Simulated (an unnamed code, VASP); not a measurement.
# GaSb (GaSb(110)): VASP beside the unnamed code, part 2 of 3

Aim: how closely do two programs agree when they are given the same cell, functional and k mesh?  The structure shown is the end of the VASP relaxation below.

VASP 6.6.1 and the unnamed code.

So far: Set-up; VASP: relaxation, PBE.

### 3. The unnamed code: single point, PBE

Level of this step: the unnamed code beside VASP: Kohn-Sham DFT, plane waves, PBE (unnamed code).

The unnamed code runs on its default PAW (the set named soft_2) files.

The same cell, functional, mesh and smearing now go to the unnamed code, which takes its cutoff from its data sets.

The input, input.yaml:

```yaml
crystal:
  lattice:
    - [4.40562786, 0.0, 0.0]
    - [0.0, 6.23049867, 0.0]
    - [0.0, 0.0, 33.62251143]
  atoms:
    - { symbol: Ga, position: [0.0, 0.05835937, 0.25294408] }
    - { symbol: Ga, position: [0.5, 0.47976021, 0.29996692] }
    - { symbol: Ga, position: [0.0, 0.99089614, 0.36907153] }
    - { symbol: Ga, position: [0.5, 0.49292757, 0.43362183] }
    - { symbol: Ga, position: [0.0, 0.99537457, 0.5] }
    - { symbol: Ga, position: [0.5, 0.49292757, 0.56637817] }
    - { symbol: Ga, position: [0.0, 0.99089614, 0.63092847] }
    - { symbol: Ga, position: [0.5, 0.47976021, 0.70003308] }
    - { symbol: Ga, position: [0.0, 0.05835937, 0.74705592] }
    - { symbol: Sb, position: [0.0, 0.73178365, 0.30408955] }
    - { symbol: Sb, position: [0.5, 0.26634523, 0.22945327] }
    - { symbol: Sb, position: [0.0, 0.74317094, 0.43457475] }
    - { symbol: Sb, position: [0.5, 0.24140868, 0.36772176] }
    - { symbol: Sb, position: [0.0, 0.74317094, 0.56542525] }
    - { symbol: Sb, position: [0.5, 0.24532184, 0.5] }
    - { symbol: Sb, position: [0.0, 0.73178365, 0.69591045] }
    - { symbol: Sb, position: [0.5, 0.24140868, 0.63227824] }
    - { symbol: Sb, position: [0.5, 0.26634523, 0.77054673] }
hamiltonian:
  xc: pbe
  pseudopotentials: { kind: paw }
kpoints:
  mp_grid: { grid: [6, 4, 1] }
scf:
  occupations: { method: gaussian, width: 0.03 }
  n_extra_bands: 8
efield:
  axis: 3
  dipole_correction: true
  ramp_width: 0.04
output:
  forces: true
  eigenvalues: true
```

The run is started by

```console
$ dft run input.yaml --threads 8 --pin off --max-ram 18432MiB --backend cpu --events-out ev --progress --plain --runs-dir out
```

Numbers of over 12 decimals in the logs are rounded to 6 here.

Output:

```text
scf.n_extra_bands = 8 over 126 filled bands (N_el = 252.0): the run solves 134 bands
Engine: dft, aarch64-unknown-linux-gnu
Pseudopotentials: kind: paw
Pseudopotential: Ga, paw, valence charge 13, recommended cutoff 420 eV (normal), Ga.paw
Pseudopotential: Sb, paw, valence charge 15, recommended cutoff 420 eV (normal), Sb.paw
Functional definition: PBE
  parameter kappa = 0.804
  parameter beta = 0.066725
  exchange = pbe_x(kappa = kappa, mu = beta*pi^2/3)
  correlation = pbe_c(beta = beta)
Crystal: 18 atoms, lattice volume = 922.913 Å³
Basis set: ecut = 420 eV, 18071 PW (Γ), exchange–correlation on 60×90×450 points (8 copies of the dense FFT grid, shifted against one another)
Bands: 134, of which v1, the nominal top of the filled ones, is band 126 counted from 1 (125 counted from 0)
Symmetry: 2 space group operations
k-points: 12 of 24 (time reversal used)
Non-local potential: Ga, projectors of the file, l = 0: 2, l = 1: 2, l = 2: 3, l = 3: 1
Non-local potential: Sb, projectors of the file, l = 0: 2, l = 1: 2, l = 2: 2, l = 3: 2
PAW form: soft (Blöchl's): semilocal exchange-correlation on the pseudo side does not see the compensation charge
PAW one-centre angular grid: Ga, 590 points (default); XC on 64 Gauss nodes
PAW one-centre angular grid: Sb, 590 points (default); XC on 64 Gauss nodes
Initial density: superposition of atomic densities (neutral atoms: chi_scale 0, normalization atom), corrected by the library's trained network
Initial wavefunctions: pseudopotential atomic-orbital guess
Functional: x = pbe(κ = 0.804, μ = 0.219515), c = pbe(β = 0.066725)
SCF iter   1: F=—  HF=-92408.985266 eV  |F-HF|=—  |Δ(HF+E_count)|=         —  Δρ=1.40e-3  dr2=1.26e-1  ethr=1.77e-3  p=0.000 e·Å  D=3.20e-14 V/Å  ΔV_dip=-0.00 eV  dr2_dipole=2.33e-8  V_vac-E_F(+/−)=4.28/4.28 eV  ⟨swp⟩=6.5  Hψ=6469  notcnv=0
efield: sawtooth ramp at fractional position 0.9800 (placed from the atoms, in the widest stretch of the axis that holds none; the zero of the levels goes with the place), width 0.0400; the density the first Hamiltonian is built on has a dipole p = 0.000 e·Å; the dipole correction subtracts the counter field D = 3.20e-14 V/Å, which shifts the + side's vacuum level by -0.00 eV against the − side's; the planar-averaged density in the ramp window peaks in size at 1.4e-5 e/Å³
preconditioner: auto → Resta (q_TF=auto, 2.198 Å⁻¹)  ε∞=2.7  [insulator: Δε(μ)=0.251 eV  Ē_g=11.850 eV  σ=0.030 eV  W_gap=1.00  n_scr=176 (ndim 8)  ℏωp=15.6 eV  f_vac=0.409  D(μ)=0.00/eV (n_scr^D=0)  ε∞_Penn≈2.7  vacuum switching on, ρ_ref=1.0e-2 e/Å³]
SCF iter   2: F=—  HF=-92408.975182 eV  |F-HF|=—  |Δ(HF+E_count)|=   1.01e-2  Δρ=9.37e-4  dr2=1.92e-1  ethr=4.98e-5  p=-0.000 e·Å  D=-1.88e-5 V/Å  ΔV_dip=0.00 eV  dr2_dipole=2.82e-7  V_vac-E_F(+/−)=4.54/4.54 eV  ⟨swp⟩=3.8  Hψ=3271  notcnv=0  defer=30
SCF iter   3: F=—  HF=-92408.960653 eV  |F-HF|=—  |Δ(HF+E_count)|=   1.45e-2  Δρ=5.26e-4  dr2=1.14e-2  ethr=4.98e-5  p=0.000 e·Å  D=1.37e-5 V/Å  ΔV_dip=-0.00 eV  dr2_dipole=1.67e-7  V_vac-E_F(+/−)=4.33/4.33 eV  ⟨swp⟩=2.7  Hψ=1877  notcnv=0  defer=30
SCF iter   4: F=—  HF=-92408.961074 eV  |F-HF|=—  |Δ(HF+E_count)|=   4.21e-4  Δρ=2.57e-4  dr2=2.43e-3  ethr=4.52e-6  p=-0.000 e·Å  D=-4.56e-5 V/Å  ΔV_dip=0.00 eV  dr2_dipole=1.78e-6  V_vac-E_F(+/−)=4.32/4.32 eV  ⟨swp⟩=2.9  Hψ=2748  notcnv=0  defer=30
SCF iter   5: F=—  HF=-92408.961010 eV  |F-HF|=—  |Δ(HF+E_count)|=   6.39e-5  Δρ=1.10e-4  dr2=1.57e-4  ethr=9.63e-7  p=0.000 e·Å  D=8.81e-5 V/Å  ΔV_dip=-0.00 eV  dr2_dipole=6.82e-6  V_vac-E_F(+/−)=4.31/4.31 eV  ⟨swp⟩=2.0  Hψ=1879  notcnv=0  defer=30
SCF iter   6: F=—  HF=-92408.961109 eV  |F-HF|=—  |Δ(HF+E_count)|=   9.88e-5  Δρ=4.81e-5  dr2=2.02e-4  ethr=6.24e-8  p=-0.002 e·Å  D=-4.63e-4 V/Å  ΔV_dip=0.02 eV  dr2_dipole=1.87e-4  V_vac-E_F(+/−)=4.32/4.30 eV  ⟨swp⟩=2.0  Hψ=2771  notcnv=0  defer=30
SCF iter   7: F=—  HF=-92408.961162 eV  |F-HF|=—  |Δ(HF+E_count)|=   5.37e-5  Δρ=4.09e-5  dr2=4.25e-4  ethr=6.24e-8  p=0.004 e·Å  D=7.25e-4 V/Å  ΔV_dip=-0.02 eV  dr2_dipole=4.54e-4  V_vac-E_F(+/−)=4.30/4.32 eV  ⟨swp⟩=2.0  Hψ=1833  notcnv=0  defer=30
SCF iter   8: F=—  HF=-92408.961120 eV  |F-HF|=—  |Δ(HF+E_count)|=   4.23e-5  Δρ=1.72e-5  dr2=1.41e-5  ethr=6.24e-8  p=0.001 e·Å  D=1.15e-4 V/Å  ΔV_dip=-0.00 eV  dr2_dipole=1.17e-5  V_vac-E_F(+/−)=4.31/4.31 eV  ⟨swp⟩=2.0  Hψ=1789  notcnv=0  defer=30
SCF iter   9: F=—  HF=-92408.960916 eV  |F-HF|=—  |Δ(HF+E_count)|=   2.04e-4  Δρ=7.94e-6  dr2=8.10e-7  ethr=5.59e-9  p=0.000 e·Å  D=1.82e-5 V/Å  ΔV_dip=-0.00 eV  dr2_dipole=2.70e-7  V_vac-E_F(+/−)=4.31/4.31 eV  ⟨swp⟩=2.0  Hψ=1861  notcnv=0  defer=30
SCF iter  10: F=-92408.960917 eV  HF=-92408.960917 eV  |F-HF|=1.03e-7  |Δ(HF+E_count)|=   9.27e-7  Δρ=2.28e-6  dr2=5.44e-8  ethr=3.97e-11  p=-0.000 e·Å  D=-5.39e-7 V/Å  ΔV_dip=0.00 eV  dr2_dipole=1.97e-10  V_vac-E_F(+/−)=4.31/4.31 eV  ⟨swp⟩=8.9  Hψ=8197  notcnv=0
SCF 1 converged in 10 iterations: F = -92408.960917 eV  dr2 = 5.44e-8
  greatest PAW one-centre occupation: 0.995 electrons in one spin orbital (limit 2), on the Sb atom at site 17 (counted from 0), in its partial waves of l = 2
SCF converged after 10 iterations
Free energy (F): -92408.960917 eV
Harris-Foulkes:  -92408.960917 eV  (|F-HF|=1.03e-7)
Internal energy: -92408.960917 eV  (E = F + TS)
E sigma→0 (E₀):  -92408.960917 eV
Fermi energy:    2.446865 eV
Dipole field:    D = 0.000008 V/Å  (p = 0.000042 e·Å, saw-weighted, corrected)
Work function:   Φ+ = 4.3085 eV   Φ− = 4.3088 eV
Levels:          The Fermi level and band energies are counted from a zero that moves with the ramp; work functions are not
--- Per-component energies (eV) ---
  E_band       = -3666.004365
  E_kinetic    = 2892.039298
  E_local      = -237108.217970  (includes V_loc(G=0)·N_el)
  E_nonlocal   = 7079.073330
  E_hartree    = 116499.246597
  E_xc         = -1858.796774
  E_vxc        = -1375.330408  (∫ρ·V_xc dr)
  E_paw        = -59077.227063  (= ΣΔE_a)
  E_vpaw       = -8152.050915  (= ΣTr[D̂ρ^β])
  E_aug_tail   = -0.001061  (compensation charges beyond the density's cutoff)
  E_efield     = 0.000000  (sawtooth field / dipole correction)
  E_vefield    = 0.000000  (∫n·V_field dr)
  E_ewald      = 79164.922727
  E_smearing   = -0.000000  (= −TS)
  E_closure    = 0.000000  (closes the sum)
  Σ components = -92408.960917   (vs F -92408.960917, Δ=0.00e0)
--- Forces (eV/Å), atoms counted from 1 ---
  atom   1  Ga     0.00000000     0.00505575     0.00375489
  atom   2  Ga    -0.00000000     0.01808879     0.01509777
  atom   3  Ga    -0.00000000    -0.00692681     0.00653717
  atom   4  Ga    -0.00000000    -0.02272447     0.01406933
  atom   5  Ga    -0.00000000    -0.01478467    -0.00000466
  atom   6  Ga    -0.00000000    -0.02273159    -0.01407576
  atom   7  Ga    -0.00000000    -0.00693447    -0.00653847
  atom   8  Ga    -0.00000000     0.01808418    -0.01509397
  atom   9  Ga     0.00000000     0.00506405    -0.00375673
  atom  10  Sb    -0.00000000     0.01930791     0.00128661
  atom  11  Sb     0.00000000     0.00155605     0.06029968
  atom  12  Sb    -0.00000000    -0.02332993     0.02200865
  atom  13  Sb    -0.00000000     0.01900192     0.00557355
  atom  14  Sb    -0.00000000    -0.02332733    -0.02200499
  atom  15  Sb    -0.00000000    -0.00525327     0.00000331
  atom  16  Sb    -0.00000000     0.01930874    -0.00129534
  atom  17  Sb    -0.00000000     0.01900605    -0.00557837
  atom  18  Sb     0.00000000     0.00155934    -0.06030400
  max |Σ_I F_I| component: 2.13e-5 eV/Å
--- Band table (eV; the first three rows and the last of 12) ---
  k-point 0: bands = [... 122 lower, 1.9693, 2.0155, 2.1919, 2.3012, 2.5926, 3.3251, 3.3925, 3.4247, ... 4 higher]
  k-point 1: bands = [... 122 lower, 1.7401, 1.7445, 1.7729, 1.8151, 2.9965, 3.0320, 3.1884, 3.3940, ... 4 higher]
  k-point 2: bands = [... 122 lower, 1.2948, 1.3176, 1.3704, 1.4186, 2.6514, 2.8288, 2.8814, 3.3206, ... 4 higher]
  k-point 11: bands = [... 122 lower, 1.0603, 1.1428, 1.4343, 1.4911, 2.6700, 3.1915, 3.3060, 4.1360, ... 4 higher]
```

Run time: 55 s. Hardware: 8 threads of Arm Neoverse N1, shared host; peak memory 4.8 GiB; 7.2 min of CPU time.

### 4. Comparison

Known differences besides the PAW data sets themselves: the data sets hold 252 valence electrons in the unnamed code (default PAW (the set named soft_2) files) and 72 in VASP; the cutoff is 420 eV in the unnamed code and 320 eV in VASP (PREC = Normal, projectors in real space); VASP leaves aspherical gradient terms in its spheres out (LASPH is not set), the unnamed code keeps them. Total energies have different zeros and are not compared.

Compared:

```
              quantity  unnamed  VASP  difference
gap on the k mesh (eV)   0.291  0.313      -0.022
```

At this near-relaxed geometry the largest component of a force difference is 59 meV/Å.

### 5. VASP: band structure, PBE

Levels along a path test the potential and the projectors away from the mesh points.

The input, INCAR:

```
SYSTEM = GaSb
PREC = Normal
ENCUT = 320
EDIFF = 1E-06
NELM = 120
ISMEAR = 0
SIGMA = 0.03
LREAL = Auto
ALGO = Fast
GGA = PE
NBANDS = 54
LORBIT = 11
LWAVE = .FALSE.
LCHARG = .TRUE.
KPAR = 2
IDIPOL = 3
LDIPOL = .TRUE.
DIPOL = 0.5 0.5 0.5
LVHAR = .TRUE.
LVACPOTAV = .TRUE.
NEDOS = 1500
```

The input, POSCAR:

```
GaSb
1.0
    4.4056278575      0.0000000000      0.0000000000
    0.0000000000      6.2304986668      0.0000000000
    0.0000000000      0.0000000000     33.6225114299
Ga Sb
9 9
Direct
    0.0000000000      0.0583593730      0.2529440836
    0.5000000000      0.4797602061      0.2999669161
    0.0000000000      0.9908961447      0.3690715275
    0.5000000000      0.4929275659      0.4336218257
    0.0000000000      0.9953745748      0.5000000000
    0.5000000000      0.4929275659      0.5663781743
    0.0000000000      0.9908961447      0.6309284725
    0.5000000000      0.4797602061      0.7000330839
    0.0000000000      0.0583593730      0.7470559164
    0.0000000000      0.7317836541      0.3040895520
    0.5000000000      0.2663452289      0.2294532726
    0.0000000000      0.7431709381      0.4345747459
    0.5000000000      0.2414086832      0.3677217573
    0.0000000000      0.7431709381      0.5654252541
    0.5000000000      0.2453218372      0.5000000000
    0.0000000000      0.7317836541      0.6959104480
    0.5000000000      0.2414086832      0.6322782427
    0.5000000000      0.2663452289      0.7705467274
```

The input, KPOINTS:

```
Automatic mesh
0
Gamma
6 4 1
0 0 0
```

The input, KPOINTS_OPT:

```
Line mode
14
Line-mode
Reciprocal
  0.00000000   0.00000000   0.00000000 GAMMA
  0.50000000   0.00000000   0.00000000 X

  0.50000000   0.00000000   0.00000000 X
  0.50000000   0.50000000   0.00000000 S

  0.50000000   0.50000000   0.00000000 S
  0.00000000   0.50000000   0.00000000 Y

  0.00000000   0.50000000   0.00000000 Y
  0.00000000   0.00000000   0.00000000 GAMMA

  0.00000000   0.00000000   0.00000000 GAMMA
  0.50000000   0.50000000   0.00000000 S
```

Potentials, in the order of the species: Ga and Sb (PBE family, release 64).

The run is started by

```console
$ mpirun -np 4 vasp_std
```

Output:

```text
[banner, memory and clock lines left out]
running    4 mpi-ranks, on    1 nodes
[...]
LDA part: xc-table for (Slater+PW92), standard interpolation
 POSCAR, INCAR and KPOINTS ok, starting setup
[...]
entering main loop
       N       E                     dE             d eps       ncg     rms          rms(c)
DAV:   1     0.288494633226E+03    0.28849E+03   -0.17018E+04  1304   0.663E+02
DAV:   2    -0.344325628037E+02   -0.32293E+03   -0.30971E+03  1684   0.141E+02
DAV:   3    -0.644906392723E+02   -0.30058E+02   -0.29568E+02  1560   0.449E+01
DAV:   4    -0.655442709692E+02   -0.10536E+01   -0.10491E+01  1744   0.969E+00
[...]
RMM:  20    -0.648112792103E+02   -0.46030E-05   -0.14846E-07   736   0.109E-03    0.218E-04
RMM:  21    -0.648112843525E+02   -0.51422E-05   -0.19248E-07   765   0.101E-03    0.711E-05
RMM:  22    -0.648112848673E+02   -0.51476E-06   -0.22319E-08   515   0.766E-04
|                                                                             |
[...]
|                                                                             |

   1 F= -.64811285E+02 E0= -.64811285E+02  d E =-.272411E-11
 Start KPOINTS_OPT (optional k-point list driver)
k-point batch [1-12\70]
       N       E                     dE             ncg
DAV:   1     0.338538711550E+03   -0.59626E+04     1296
DAV:   2    -0.344067392793E+04   -0.37792E+04     1670
DAV:   3    -0.380603655132E+04   -0.36536E+03     1576
DAV:   4    -0.381843479747E+04   -0.12398E+02     1728
[...]
DAV:   8    -0.381881743436E+04   -0.21871E-04     1624
DAV:   9    -0.381881743540E+04   -0.10408E-05     1184
DAV:  10    -0.381881743559E+04   -0.18275E-06      984
[...]
k-point batch [61-70\70]
       N       E                     dE             ncg
DAV:   1     0.430149827037E+03   -0.10885E+05     1080
DAV:   2    -0.267792282275E+04   -0.31081E+04     1414
DAV:   3    -0.296245914482E+04   -0.28454E+03     1344
DAV:   4    -0.297134078484E+04   -0.88816E+01     1464
DAV:   5    -0.297162624811E+04   -0.28546E+00     1568
DAV:   6    -0.297163382454E+04   -0.75764E-02     1496
DAV:   7    -0.297163419006E+04   -0.36552E-03     1576
DAV:   8    -0.297163420518E+04   -0.15118E-04     1312
DAV:   9    -0.297163420594E+04   -0.76788E-06     1016
```

Hardware: 4 MPI ranks of Intel Xeon Platinum 8375C at 2.90GHz (Ice Lake), shared host.

(Continued in part 3 of 3.)

[Lines on the potential files, build, host, timing and source positions are cut from VASP's logs without a mark.]

[Logs are printed without paths, hosts, clocks, repeated set-up lines and the standing remarks that a program may print on its own settings, such as how far it seeks lower states.]

[Hosts, paths, dates, database ids (printed as entryN), source tags and the programs' standing remarks are cut or masked in the printed files.]
